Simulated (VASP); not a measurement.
# Th2N3: single point with PBEsol

The system is Th2N3.

```
Th N
1.0
     1.82936    1.05618    8.49207
    -1.82936    1.05618    8.49207
     0.00000   -2.11237    8.49207
Th N
2 3
Cartesian
  0.0000 0.0000 10.1650
  0.0000 0.0000 15.3112
  0.0000 0.0000 0.0000
  0.0000 0.0000 5.2991
  0.0000 0.0000 20.1772
```

The cell comes from a database or a generator and needn't be the stable form of this composition.

```
Program                : VASP 6.6.1
Task                   : single point
Functional             : PBEsol
Potentials or basis    : VASP PAW PBE potentials, release 64 (Th, N)
Cutoff                 : 520 eV
k mesh                 : 6 × 6 × 6
Occupations            : gaussian, width 0.05 eV
Spin                   : no spin polarisation
Dipole correction      : no
Further INCAR settings : ALGO = Fast; EDIFF = 1e-06; NBANDS = 28
```

| Item | Value |
| --- | --- |
| Pressure | -17.7 GPa |
| Largest force | 4.846 eV/Å |
| Band gap on the k mesh | none (metal or under the smearing width) |

Forces in eV/Å, atoms in the order of the input:
```
Th   0.000  0.000  4.200
Th   0.000  0.000 -4.200
N    0.000  0.000  0.000
N    0.000  0.000  4.846
N    0.000  0.000 -4.846
```

Stress tensor (GPa, compression positive):
```
 -9.25   0.00   0.00
  0.00  -9.25   0.00
  0.00   0.00 -34.56
```

Levels at points of the mesh, in eV from the Fermi level:
```csv
k point,band 18,band 19,band 20,band 21,band 22,band 23
"(0.00, 0.00, 0.00)",-0.60,-0.50,-0.50,1.06,1.87,2.22
"(0.50, 0.00, 0.00)",-0.29,-0.06,-0.05,0.06,2.45,2.67
"(0.50, 0.50, 0.00)",-0.59,-0.26,0.43,0.46,2.59,2.65
"(0.50, 0.50, 0.50)",-0.74,-0.73,-0.73,1.20,1.87,2.22
```

Run time: 10 min on 1 thread of Intel(R) Xeon(R) 6975P-C (Granite Rapids) (shared host), peak memory 0.78 GiB.

Caveat: so large a pressure means that the cell lies far from this level's equilibrium, or that cutoff or potentials fall short; the potentials were made for another functional, which shifts forces and pressure; spin-orbit coupling is left out, which moves the levels of the heavy elements.
